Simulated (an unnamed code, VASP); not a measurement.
# CdF2 in two plane-wave programs, part 2 of 2

One calculation is typed for both programs; each brings its own data sets. How far apart do they land? The cell is taken from a series of runs on this material, whose earlier steps may have relaxed, scaled, displaced or heated it; both programs get it as it stands.

VASP 6.6.1 and the unnamed code.

So far: The starting structure; VASP: zone-centre phonons, PBE.

### 3. The unnamed code: zone-centre phonons, PBE

Level of this step: the unnamed code beside VASP: Kohn-Sham DFT, plane waves, PBE (unnamed code).

The unnamed code runs on its PAW soft_1 files.

The same cell, functional and mesh now go to the unnamed code, which takes its cutoff from its data sets.

input.yaml

```yaml
crystal:
  lattice:
    - [3.5892701606, 0.0, 0.0]
    - [-1.7946350803, 3.1083991402, 0.0]
    - [0.0, 0.0, 27.6]
  atoms:
    - { symbol: Cd, position: [0.0, 0.0, 0.3623188406] }
    - { symbol: F, position: [0.3333333333, 0.6666666667, 0.3975222523] }
    - { symbol: F, position: [0.6666666667, 0.3333333333, 0.3271154289] }
  periodic: [true, true, false]
kpoints:
  mp_grid: { grid: [9, 9, 1] }
hamiltonian:
  xc: pbe
  pseudopotentials: { kind: paw, paw: { folder: soft_1 } }
scf:
  occupations: { method: fixed }
output:
  eigenvalues: true
phonons:
  method: dfpt
```

Started as:

```console
dft run input.yaml --threads 4 --pin off --max-ram 16384MiB --backend cpu --events-out ev --progress --plain --runs-dir out
```

Numbers of over 12 decimals in the logs are rounded to 6 here.

Output:

```text
Warning: crystal.symmetry: narrowed to the stabiliser of the run's FFT grids — unitary ops 12 → 6. A phonons.method: dfpt run fills in the rows of the dynamical matrix that it does not solve by its symmetry operations, which is exact only for operations that map its FFT grids onto themselves: filled in by any other, the frequencies could depend on the order in which like atoms are typed, or, by more than the grids' own error, on where the crystal sits among the grids' points. Excluded: 6 operations. The run can therefore solve more perturbations, solve them on more k-points, or both, and cost more. [rest of the remark cut]
Engine: dft, aarch64-unknown-linux-gnu
Pseudopotentials: kind: paw
Pseudopotential: Cd, paw, valence charge 20, recommended cutoff 420 eV (normal), soft_1/Cd.paw
Pseudopotential: F, paw, valence charge 7, recommended cutoff 420 eV (normal), soft_1/F.paw
Functional definition: PBE
  parameter kappa = 0.804
  parameter beta = 0.066725
  exchange = pbe_x(kappa = kappa, mu = beta*pi^2/3)
  correlation = pbe_c(beta = beta)
Crystal: 3 atoms, lattice volume = 307.930 Å³
Basis set: ecut = 420 eV, 5919 PW (Γ), exchange–correlation on 48×48×384 points (8 copies of the dense FFT grid, shifted against one another)
Bands: 21, of which v1, the nominal top of the filled ones, is band 17 counted from 1 (16 counted from 0)
Symmetry: 12 space group operations
k-points: 25 of 81 (irreducible under 2 space group operations, time reversal used)
Non-local potential: Cd, projectors of the file, l = 0: 3, l = 1: 2, l = 2: 2, l = 3: 1
Non-local potential: F, projectors of the file, l = 0: 2, l = 1: 2, l = 2: 1
PAW form: soft (Blöchl's): semilocal exchange-correlation on the pseudo side does not see the compensation charge
PAW one-centre angular grid: Cd, 590 points (default); XC on 64 Gauss nodes
PAW one-centre angular grid: F, 110 points (default); XC on 64 Gauss nodes
Initial density: superposition of atomic densities (neutral atoms: chi_scale 0, normalization atom)
Initial wavefunctions: pseudopotential atomic-orbital guess
Functional: x = pbe(κ = 0.804, μ = 0.219515), c = pbe(β = 0.066725)
SCF iter   1: F=—  HF=-9873.929308 eV  |F-HF|=—  |Δ(HF+E_count)|=         —  Δρ=4.50e-2  dr2=6.24e0  ethr=3.10e-3  ⟨swp⟩=6.2  Hψ=2412  notcnv=0  defer=35
preconditioner: auto → none  [insulator: Δε(μ)=4.771 eV  Ē_g=15.070 eV  n_scr=16 (ndim 8)  ℏωp=10.8 eV  f_vac=0.826  ε∞_Penn≈1.5]
SCF iter   2: F=—  HF=-9872.596460 eV  |F-HF|=—  |Δ(HF+E_count)|=    1.33e0  Δρ=3.71e-2  dr2=2.06e0  ethr=3.10e-3  ⟨swp⟩=4.2  Hψ=1401  notcnv=0  defer=49
SCF iter   3: F=—  HF=-9872.050988 eV  |F-HF|=—  |Δ(HF+E_count)|=   5.45e-1  Δρ=6.75e-3  dr2=1.02e-1  ethr=3.10e-3  ⟨swp⟩=3.0  Hψ=1278  notcnv=0  defer=45
SCF iter   4: F=—  HF=-9872.032045 eV  |F-HF|=—  |Δ(HF+E_count)|=   1.89e-2  Δρ=1.58e-3  dr2=5.60e-3  ethr=3.00e-4  ⟨swp⟩=3.8  Hψ=1316  notcnv=0  defer=50
SCF iter   5: F=—  HF=-9872.030729 eV  |F-HF|=—  |Δ(HF+E_count)|=   1.32e-3  Δρ=2.42e-4  dr2=9.16e-5  ethr=1.65e-5  ⟨swp⟩=3.0  Hψ=1080  notcnv=0  defer=50
SCF iter   6: F=—  HF=-9872.030741 eV  |F-HF|=—  |Δ(HF+E_count)|=   1.23e-5  Δρ=1.24e-4  dr2=3.66e-5  ethr=2.69e-7  ⟨swp⟩=3.3  Hψ=1271  notcnv=0  defer=50
SCF iter   7: F=—  HF=-9872.030729 eV  |F-HF|=—  |Δ(HF+E_count)|=   1.20e-5  Δρ=3.92e-5  dr2=3.98e-6  ethr=1.08e-7  ⟨swp⟩=2.8  Hψ=986  notcnv=0  defer=48
SCF iter   8: F=—  HF=-9872.030721 eV  |F-HF|=—  |Δ(HF+E_count)|=   7.59e-6  Δρ=4.40e-6  dr2=3.40e-8  ethr=1.17e-8  ⟨swp⟩=3.0  Hψ=1085  notcnv=0  defer=47
SCF iter   9: F=—  HF=-9872.030807 eV  |F-HF|=—  |Δ(HF+E_count)|=   8.61e-5  Δρ=5.45e-7  dr2=6.04e-10  ethr=1.00e-10  ⟨swp⟩=3.3  Hψ=1183  notcnv=0  defer=48
SCF iter  10: F=-9872.030807 eV  HF=-9872.030807 eV  |F-HF|=9.09e-12  |Δ(HF+E_count)|=  1.76e-10  Δρ=7.28e-8  dr2=1.06e-11  ethr=1.00e-12  ⟨swp⟩=18.8  Hψ=4769  notcnv=0
SCF 1 converged in 10 iterations: F = -9872.030807 eV  dr2 = 1.06e-11
  greatest PAW one-centre occupation: 1.000 electrons in one spin orbital (limit 2), on the Cd atom at site 0 (counted from 0), in its partial waves of l = 1
DFPT response loops at Γ: preconditioner auto → none (the input reference at scf.mixing.eps_inf says where Resta's filter doesn't serve); β = 0.50; Broyden in place of MSR1
SCF converged after 10 iterations
Free energy (F): -9872.030807 eV
Harris-Foulkes:  -9872.030807 eV  (|F-HF|=9.09e-12)
Internal energy: -9872.030807 eV  (E = F + TS)
E sigma→0 (E₀):  -9872.030807 eV
Fermi energy:    -8.740442 eV
--- Per-component energies (eV) ---
  E_band       = -992.200488
  E_kinetic    = 833.513036
  E_local      = -60859.643868  (includes V_loc(G=0)·N_el)
  E_nonlocal   = 297.826204
  E_hartree    = 29917.217491
  E_xc         = -308.836546
  E_vxc        = -391.186141  (∫ρ·V_xc dr)
  E_paw        = -4511.750066  (= ΣΔE_a)
  E_vpaw       = -707.146062  (= ΣTr[D̂ρ^β])
  E_aug_tail   = 0.001782  (compensation charges beyond the density's cutoff)
  E_ewald      = 24759.641160
  E_smearing   = -0.000000  (= −TS)
  E_closure    = -0.000000  (closes the sum)
  Σ components = -9872.030807   (vs F -9872.030807, Δ=0.00e0)
--- Band table (eV; the first three rows and the last of 25) ---
  k-point 0: bands = [... 13 lower, -9.8445, -9.4886, -8.7435, -8.7435, -4.8947, -1.5123 (-1.5123°), -0.0850, 0.2158]
  k-point 1: bands = [... 13 lower, -9.8152, -9.4393, -8.8917, -8.7648, -4.5601, -1.2883 (-1.2883°), 0.0943, 0.4141]
  k-point 2: bands = [... 13 lower, -9.9856, -9.3481, -9.1751, -8.7861, -3.7022, -0.6810 (-0.6810°), 0.6218, 1.0000]
  k-point 24: bands = [... 13 lower, -10.2885, -9.6558, -9.0600, -8.9156, -2.0727, 0.7047 (0.7048°), 1.6557, 2.4393]
  ° read free of the cell's end (the report's vacuum.weakly_bound_levels)
--- Phonons (Γ-DFPT): 6 representative perturbations + reference, on 25 of 81 k-points (Σ response iterations 24) ---
  ASR residual: 7.794e-5 → 0.000e0 eV/Å²; symmetrization residual: 6.486e-6 eV/Å²
  The last average, over the group as it would stand without the narrowing to the FFT grids, took up to 1.123e-6 eV/Å² of the zone centre's force constants
  ASR residual per site (eV/Å²): 1.14e-5 7.71e-5 7.79e-5
  Γ frequencies (cm⁻¹): 0.00 0.00 0.00 226.80 226.80 245.28 245.28 281.30 296.15
  non-analytic LO–TO correction: not included (Born effective charges unavailable; polar crystals: no LO–TO splitting at Γ)
```

Elapsed: 21 s, on 4 threads of Arm Neoverse V2, shared host; peak memory 0.94 GiB.

### 4. Side by side

Known differences besides the potentials themselves: fixed occupations in the unnamed code, narrow Gaussian smearing in VASP; the unnamed code cuts the interaction across the vacuum, VASP repeats the sheet without a dipole correction; the data sets hold 34 valence electrons in the unnamed code (on its PAW soft_1 files) and 26 in VASP; the cutoff is 420 eV in the unnamed code and 600 eV in VASP. Total energies have different zeros and are not compared.

Both answers:

| quantity | unnamed code | VASP | difference |
| --- | --- | --- | --- |
| optical mode 1 to 2 (cm⁻¹) | 226.8 | 233.9 | -3.03 % |
| optical mode 3 to 4 (cm⁻¹) | 245.3 | 258.0 | -4.93 % |
| optical mode 5 (cm⁻¹) | 281.3 | 282.9 | -0.56 % |
| optical mode 6 (cm⁻¹) | 296.1 | 293.6 | +0.88 % |

Modes are paired by rising frequency, not by their patterns, so a pair may set unlike modes beside each other; they are those without the splitting of longitudinal modes. Where the cell holds vacuum, a pressure given here is an average over it and none of the material.

### 5. Summary of results

```yaml
r_m_s_difference_of_the_optical_zone_centre_modes_each_program_s_sorted_by_frequency_zone_centre_phonons_pbe: 8.5 cm⁻¹
difference_in_optical_mode_3_to_4_zone_centre_phonons_pbe: -4.9 %
```

What this shows: The r.m.s. difference of the optical zone-centre modes, each program's sorted by frequency is 8.5 cm⁻¹ (zone-centre phonons, PBE). The data sets hold unlike numbers of valence electrons (34 in the unnamed code and 26 in VASP), so part of the differences may come from the potentials. Among the rows given in per cent, the largest difference of the zone-centre phonons, PBE pair is in optical mode 3 to 4, -4.9 %. How closely two codes agree says nothing of how well the functional describes the real material.

[Lines on the potential files, build, host, timing and source positions are cut from VASP's logs without a mark.]

[Logs are printed without paths, hosts, clocks, repeated set-up lines and the standing remarks that a program may print on its own settings, such as how far it seeks lower states.]

[Hosts, paths, dates, database ids (printed as entryN), source tags and the programs' standing remarks are cut or masked in the printed files.]

[VASP runs that did not converge can be left out without a line of their own.]
